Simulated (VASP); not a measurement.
# Si (a cell with a defect) in VASP: relaxation of the atoms with PBE

Aim: the relaxation of the atoms of Si (a cell with a defect) with PBE.

Everything below comes from runs of VASP 6.6.1. Logs are shortened: lines on timing, memory, paths and dates and some standing lists are left out, and cuts for length are marked.

## Step 1: The cell of the first run

The cell holds a defect, 17 atoms: a = 7.679 Å, b = 7.679 Å, c = 7.679 Å, α = 60.00°, β = 60.00°, γ = 60.00°.

## Step 2: Relaxation of the atoms, PBE

INCAR

```
SYSTEM = Si
PREC = Accurate
ENCUT = 520
EDIFF = 1E-6
ISMEAR = 0
SIGMA = 0.02
LREAL = Auto
LASPH = .True.
NELM = 60
ALGO = Normal
ISIF = 2
LWAVE = .False.
LCHARG = .False.
GGA = PE
IBRION = 2
NSW = 80
EDIFFG = -0.03
```

KPOINTS

```
Automatic mesh
0
Gamma
  2 2 2
  0 0 0
```

POSCAR

```
Si
1.0
    0.0000000000      5.4300000000      5.4300000000
    5.4300000000      0.0000000000      5.4300000000
    5.4300000000      5.4300000000      0.0000000000
Si
17
Direct
    0.0000000000      0.0000000000      0.0000000000
    0.1250000000      0.1250000000      0.1250000000
    0.0000000000      0.0000000000      0.5000000000
    0.1250000000      0.1250000000      0.6250000000
    0.0000000000      0.5000000000      0.0000000000
    0.1250000000      0.6250000000      0.1250000000
    0.0000000000      0.5000000000      0.5000000000
    0.1250000000      0.6250000000      0.6250000000
    0.5000000000      0.0000000000      0.0000000000
    0.6250000000      0.1250000000      0.1250000000
    0.5000000000      0.0000000000      0.5000000000
    0.6250000000      0.1250000000      0.6250000000
    0.5000000000      0.5000000000      0.0000000000
    0.6250000000      0.6250000000      0.1250000000
    0.5000000000      0.5000000000      0.5000000000
    0.6250000000      0.6250000000      0.6250000000
    0.7474029900      0.7571184200      0.7543461800
```

Potentials or basis: VASP PAW PBE potentials, release 64 (Si).

On the command line:

```bash
$ cat potpaw_PBE.64/Si/POTCAR > POTCAR
$ mpirun -np 1 vasp_std > vasp.out
```

OUTCAR:

```text
SYSTEM = Si
   PREC = Accurate
   ENCUT = 520
   EDIFF = 1E-6
   ISMEAR = 0
   LREAL = Auto
   LASPH = .True.
   NELM = 60
   ISIF = 2
   GGA = PE
   IBRION = 2
   NSW = 80
   EDIFFG = -0.03

 ion  position               nearest neighbor table
   1  0.000  0.000  0.000-   2 2.35   4 2.35   6 2.35  10 2.35
   2  0.125  0.125  0.125-   1 2.35   3 2.35   5 2.35   9 2.35
   3  0.000  0.000  0.500-   2 2.35   4 2.35   8 2.35  12 2.35  17 2.69
   4  0.125  0.125  0.625-   1 2.35   3 2.35   7 2.35  11 2.35
   5  0.000  0.500  0.000-   2 2.35   6 2.35   8 2.35  14 2.35  17 2.71
   6  0.125  0.625  0.125-   1 2.35   5 2.35   7 2.35  13 2.35
   7  0.000  0.500  0.500-   4 2.35   6 2.35   8 2.35  16 2.35  17 2.78
   8  0.125  0.625  0.625-   3 2.35   5 2.35   7 2.35  15 2.35  17 2.37
   9  0.500  0.000  0.000-   2 2.35  10 2.35  12 2.35  14 2.35  17 2.65
  10  0.625  0.125  0.125-   1 2.35   9 2.35  11 2.35  13 2.35
  11  0.500  0.000  0.500-   4 2.35  10 2.35  12 2.35  16 2.35  17 2.73
  12  0.625  0.125  0.625-  17 2.31   9 2.35  11 2.35  15 2.35   3 2.35
  13  0.500  0.500  0.000-   6 2.35  10 2.35  14 2.35  16 2.35  17 2.74
  14  0.625  0.625  0.125-  17 2.32   9 2.35  13 2.35  15 2.35   5 2.35
  15  0.500  0.500  0.500-   8 2.35  12 2.35  14 2.35  16 2.35
  16  0.625  0.625  0.625-   7 2.35  11 2.35  13 2.35  15 2.35  17 2.41
  17  0.747  0.757  0.754-  12 2.31  14 2.32   8 2.37  16 2.41   9 2.65   3 2.69   5 2.71  11 2.73
                            13 2.74   7 2.78

  LATTYP: Found a face centered cubic cell.
 ALAT       =    10.8600000000

  Lattice vectors:

 A1 = (   0.0000000000,   5.4300000000,   5.4300000000)
 A2 = (   5.4300000000,   0.0000000000,   5.4300000000)
 A3 = (   5.4300000000,   5.4300000000,   0.0000000000)

Analysis of symmetry for initial positions (statically):
=====================================================================
 Subroutine PRICEL returns:
 Original cell was already a primitive cell.

 Routine SETGRP: Setting up the symmetry group for a
 face centered cubic supercell.

 Subroutine GETGRP returns: Found  1 space group operations
 (whereof  1 operations were pure point group operations)
 out of a pool of 48 trial point group operations.

The static configuration has the point symmetry C_1 .

Analysis of symmetry for dynamics (positions and initial velocities):
=====================================================================
 Subroutine PRICEL returns:
 Original cell was already a primitive cell.

 Routine SETGRP: Setting up the symmetry group for a
 face centered cubic supercell.

 Subroutine GETGRP returns: Found  1 space group operations
 (whereof  1 operations were pure point group operations)
 out of a pool of 48 trial point group operations.

The dynamic configuration has the point symmetry C_1 .

 Subroutine INISYM returns: Found  1 space group operations
 (whereof  1 operations are pure point group operations),
 and found     1 'primitive' translations

----------------------------------------------------------------------------------------

                                     Primitive cell

  volume of cell :     320.2060

  direct lattice vectors                    reciprocal lattice vectors
     0.000000000  5.430000000  5.430000000    -0.092081031  0.092081031  0.092081031
     5.430000000  0.000000000  5.430000000     0.092081031 -0.092081031  0.092081031
     5.430000000  5.430000000  0.000000000     0.092081031  0.092081031 -0.092081031

  length of vectors
     7.679179644  7.679179644  7.679179644     0.159489025  0.159489025  0.159489025

  position of ions in fractional coordinates (direct lattice)
     0.000000000  0.000000000  0.000000000
     0.125000000  0.125000000  0.125000000
     0.000000000  0.000000000  0.500000000
     0.125000000  0.125000000  0.625000000
     0.000000000  0.500000000  0.000000000
     0.125000000  0.625000000  0.125000000
[... 9 lines left out ...]
     0.625000000  0.625000000  0.625000000
     0.747402990  0.757118420  0.754346180

  ion indices of the primitive-cell ions
   primitive index   ion index
                 1           1
                 2           2
                 3           3
                 4           4
                 5           5
                 6           6
[... 9 lines left out ...]
                16          16
                17          17

----------------------------------------------------------------------------------------

 KPOINTS: Automatic mesh

Automatic generation of k-mesh.
 Grid dimensions read from file:
 generate k-points for:    2    2    2

 Generating k-lattice:

  Cartesian coordinates                     Fractional coordinates (reciprocal lattice)
    -0.046040516  0.046040516  0.046040516     0.500000000  0.000000000  0.000000000
     0.046040516 -0.046040516  0.046040516     0.000000000  0.500000000  0.000000000
     0.046040516  0.046040516 -0.046040516     0.000000000  0.000000000  0.500000000

  Length of vectors
     0.079744512  0.079744512  0.079744512

  Shift w.r.t. Gamma in fractional coordinates (k-lattice)
     0.000000000  0.000000000  0.000000000

 Subroutine IBZKPT returns following result:
 ===========================================

 Found      8 irreducible k-points:

 Following reciprocal coordinates:
            Coordinates               Weight
  0.000000  0.000000  0.000000      1.000000
  0.500000  0.000000  0.000000      1.000000
  0.000000  0.500000  0.000000      1.000000
  0.000000  0.000000  0.500000      1.000000
  0.500000  0.500000  0.500000      1.000000
  0.500000  0.500000  0.000000      1.000000
  0.000000  0.500000  0.500000      1.000000
  0.500000  0.000000  0.500000      1.000000
   k-points           NKPTS =      8   k-points in BZ     NKDIM =      8   number of bands    NBANDS=     43
   number of dos      NEDOS =    301   number of ions     NIONS =     17
   total plane-waves  NPLWV = 216000
   dimension x,y,z NGX =    60 NGY =   60 NGZ =   60
   dimension x,y,z NGXF=   120 NGYF=  120 NGZF=  120
   ions per type =              17
   NGX,Y,Z   is equivalent  to a cutoff of  12.99, 12.99, 12.99 a.u.
   NGXF,Y,Z  is equivalent  to a cutoff of  25.98, 25.98, 25.98 a.u.
 SYSTEM =  Si
   PREC   = accura    normal or accurate (medium, high low for compatibility)
   ISTART =      0    job   : 0-new  1-cont  2-samecut
   ICHARG =      2    charge: 1-file 2-atom 10-const
   ISPIN  =      1    spin polarized calculation?
   LNONCOLLINEAR =      F non collinear calculations
   LSORBIT =      F    spin-orbit coupling
   LASPH  =      T    aspherical Exc in radial PAW
   ENCUT  =  520.0 eV  38.22 Ry    6.18 a.u.  14.28 14.28 14.28*2*pi/ulx,y,z
   NELM   =     60;   NELMIN=  2; NELMDL= -5     # of ELM steps
   EDIFF  = 0.1E-05   stopping-criterion for ELM
   LREAL  =      T    real-space projection
   EDIFFG = -.3E-01   stopping-criterion for IOM
   NSW    =     80    number of steps for IOM
   IBRION =      2    ionic relax: 0-MD 1-quasi-New 2-CG
   NFREE  =      1    steps in history (QN), initial steepest desc. (CG)
   ISIF   =      2    stress and relaxation
   ISYM   =      2    0-nonsym 1-usesym 2-fastsym
   POTIM  = 0.5000    time-step for ionic-motion
   TEBEG  =    0.0;   TEEND  =   0.0 temperature during run
   PSTRESS=    0.0 pullay stress
   NELECT =      68.0000    total number of electrons
   NUPDOWN=      -1.0000    fix difference up-down
   EMIN   =  10.00;   EMAX   =-10.00  energy-range for DOS
   EFERMI =   0.00;   METHOD = LEGACY
   ISMEAR =     0;   SIGMA  =   0.02  broadening in eV -4-tet -1-fermi 0-gaus
   EFERMI_NEDOS =   21; number of points for ismear=-14 and -15
   IALGO  =     38    algorithm
   IMIX   =      4    mixing-type and parameters
     AMIX     =   0.40;   BMIX     =  1.00
     AMIX_MAG =   1.60;   BMIX_MAG =  1.00
  volume/ion in A,a.u.               =      18.84       127.11
  Fermi-wavevector in a.u.,A,eV,Ry     =   0.976715  1.845724 12.979587  0.953973
  Thomas-Fermi vector in A             =   2.107356
   LORBIT       =      0    0 simple, 1 ext, 2 COOP (PROOUT), +10 PAW based schemes
   GGA     = PE    functional components
   LHFCALC =     F    Hartree Fock is set to
   AEXX    =    0.0000 exact exchange contribution
   IVDW    =     0    specifies the selected vdW correction
   LEPSILON=     F    determine dielectric tensor
   LRPA    =     F    only Hartree local field effects (RPA)
 conjugate gradient relaxation of ions
 non-spin polarized calculation
 Gauss-broadening in eV      SIGMA  =   0.02
  energy-cutoff  :      520.00
  volume of cell :      320.21
 maximum number of plane-waves:      8646
 NGX is ok and might be reduce to    60
   NGX = 29   NGY = 29   NGZ = 29

--------------------------------------- Ionic step        1  -------------------------------------------

 number of electron      68.0000003 magnetization

 Free energy of the ion-electron system (eV)
  ---------------------------------------------------
  ext. energy  EPLUGINS =         0.00000000
  ---------------------------------------------------
  free energy    TOTEN  =       -87.85015884 eV

  energy without entropy =      -87.84632725  energy(sigma->0) =      -87.84824305

------------------------ aborting loop because EDIFF is reached ----------------------------------------

  FORCE on cell =-STRESS in cart. coord.  units (eV):
  Direction    XX          YY          ZZ          XY          YZ          ZX
  --------------------------------------------------------------------------------------
  -------------------------------------------------------------------------------------
  Total       11.7463171     11.6403483     11.6559289     -0.3064176     -0.7898195     -0.0971179
  in kB       58.7736712     58.2434477     58.3214065     -1.5331856     -3.9519271     -0.4859373
  external PRESSURE =      58.4461751 kB  Pullay stress =       0.0000000 kB
[... 291 lines left out ...]
  energy  without entropy=      -87.9856096114  energy(sigma->0) =      -87.98753770

--------------------------------------- Ionic step        7  -------------------------------------------

 number of electron      68.0000000 magnetization

 Free energy of the ion-electron system (eV)
  ---------------------------------------------------
  ext. energy  EPLUGINS =         0.00000000
  ---------------------------------------------------
  free energy    TOTEN  =       -87.98957969 eV

  energy without entropy =      -87.98572328  energy(sigma->0) =      -87.98765149

 E-fermi :   6.9201     XC(G=0):  -9.6742

 val. band max:        6.6833068153   @ k =   0.0000   0.0000   0.0000
 cond. band min:       6.9260423737   @ k =   0.5000   0.0000   0.5000
 fundamental gap:      0.2427355584
 Fermi energy:         6.9200541275

 k-point     1 :       0.0000    0.0000    0.0000
  band No.  band energies     occupation
      1      -6.3188      2.00000
      2      -3.7755      2.00000
      3      -3.6290      2.00000
      4      -3.6280      2.00000
      5      -3.6267      2.00000
      6      -2.8036      2.00000
[... 401 lines left out ...]
  FREE ENERGIE OF THE ION-ELECTRON SYSTEM (eV)
  ---------------------------------------------------
  free  energy   TOTEN  =       -87.9895796939 eV

  energy  without entropy=      -87.9857232775  energy(sigma->0) =      -87.98765149

 reached required accuracy - stopping structural energy minimisation
```

It took 5.7 min on 1 thread of AMD EPYC 9R45 (Zen 5), shared host; peak memory 0.49 GiB.

What came out:

- Free energy: -87.9896 eV
- Energy gained by relaxing: 8.2 meV/atom
- Ionic steps: 7
- Pressure after relaxing: 5.3 GPa
- Largest force after relaxing: 0.027 eV/Å
- Band gap on the k mesh: zero (band 34 reaches 6.93 eV, above the bottom of band 35 at 6.68 eV)

Forces on the atoms (eV/Å):
```
Si  -0.004  0.000 -0.001
Si   0.004  0.008  0.006
Si   0.005 -0.012 -0.009
Si  -0.002  0.001 -0.005
Si   0.002 -0.009 -0.011
Si   0.000 -0.006  0.003
Si   0.006  0.007  0.005
Si   0.000  0.015  0.017
Si  -0.011 -0.003  0.000
Si  -0.002 -0.006 -0.005
Si   0.013  0.009  0.017
Si   0.007  0.007  0.000
Si   0.009  0.015  0.007
Si   0.014  0.004  0.004
Si  -0.009 -0.004 -0.004
Si  -0.010 -0.019 -0.016
Si  -0.022 -0.005 -0.008
```

Step by step:
```tsv
step	energy change (eV)	largest force (eV/Å)	pressure (GPa)
1	0.0000	1.1720	5.84
2	-0.1339	0.1824	5.35
3	-0.1343	0.1883	5.33
4	-0.1382	0.0944	5.33
5	-0.1383	0.0986	5.33
6	-0.1393	0.0476	5.34
7	-0.1394	0.0273	5.34
```

Final structure:
```cif
data_structure
_symmetry_space_group_name_H-M 'P 1'
_symmetry_Int_Tables_number 1
_cell_length_a 7.6792
_cell_length_b 7.6792
_cell_length_c 7.6792
_cell_angle_alpha 60.000
_cell_angle_beta 60.000
_cell_angle_gamma 60.000
_cell_volume 320.21
loop_
_atom_site_label
_atom_site_type_symbol
_atom_site_fract_x
_atom_site_fract_y
_atom_site_fract_z
_atom_site_occupancy
Si1 Si 0.00002 0.99993 0.99995 1
Si2 Si 0.12438 0.12456 0.12451 1
Si3 Si 0.00296 0.00328 0.49694 1
Si4 Si 0.12457 0.12474 0.62626 1
Si5 Si 0.00298 0.49698 0.00320 1
Si6 Si 0.12460 0.62620 0.12473 1
Si7 Si 0.00301 0.49709 0.49706 1
Si8 Si 0.13067 0.62307 0.62307 1
Si9 Si 0.49682 0.00326 0.00314 1
Si10 Si 0.62640 0.12465 0.12461 1
Si11 Si 0.49692 0.00328 0.49698 1
Si12 Si 0.62233 0.13301 0.62225 1
Si13 Si 0.49695 0.49704 0.00319 1
Si14 Si 0.62255 0.62248 0.13234 1
Si15 Si 0.49939 0.50173 0.50107 1
Si16 Si 0.62362 0.62361 0.62361 1
Si17 Si 0.74923 0.75223 0.75142 1
```

Levels at points of the mesh, in eV from the Fermi level:
```tsv
k point	band 32	band 33	band 34	band 35	band 36	band 37
(0.00, 0.00, 0.00)	-0.83	-0.83	-0.26	-0.24	-0.24	0.08
(0.50, 0.00, 0.00)	-1.44	-1.44	-0.35	0.52	0.54	0.89
(0.00, 0.50, 0.00)	-1.44	-1.44	-0.35	0.52	0.54	0.88
(0.00, 0.00, 0.50)	-1.44	-1.44	-0.35	0.52	0.54	0.89
(0.50, 0.50, 0.50)	-1.44	-1.44	-0.35	0.52	0.53	0.89
(0.50, 0.50, 0.00)	-1.90	-1.00	0.01	0.71	1.01	1.02
(0.00, 0.50, 0.50)	-1.90	-1.00	0.01	0.71	1.01	1.02
(0.50, 0.00, 0.50)	-1.90	-1.00	0.01	0.71	1.01	1.02
```

Caveat: the k points lie up to 0.50 Å⁻¹ apart.
